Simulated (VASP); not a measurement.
Consider the following.

```
CELL_PARAMETERS angstrom
      1.67558     0.96740     5.87601
     -1.67558     0.96740     5.87601
      0.00000    -1.93480     5.87601
ATOMIC_POSITIONS crystal
  Sr 0.00000 0.00000 0.00000
  Zr 0.50000 0.50000 0.50000
  N  0.76651 0.76651 0.76651
  N  0.23349 0.23349 0.23349
```

The numbers are results of PBEsol GGA, VASP's PBE PAW potentials (set 64) (plane waves; VASP 6.6.1), not measurements. Run with 520 eV cut-off, 9×9×9 Γ-centred mesh, tetrahedra with Blöchl corrections, potentials Sr_sv Zr_sv N.

The cores are frozen, which limits the accuracy of field gradients.

**Question.** Give the principal components of the electric field gradient (V/Å²) and the asymmetry η at each nucleus.

**Answer.** 
| atom | Vxx | Vyy | Vzz | η |
|---|---|---|---|---|
| Sr1 | 51.3 | 51.3 | -102.6 | 0.00 |
| Zr2 | -15.3 | -15.3 | 30.6 | 0.00 |
| N3 | -1.5 | -1.5 | 2.9 | 0.00 |
| N4 | -1.5 | -1.5 | 2.9 | 0.00 |

The structure comes from a computed database's SrZrN2 entry (R-3m); how it stands against other phases isn't given here. It was relaxed first.
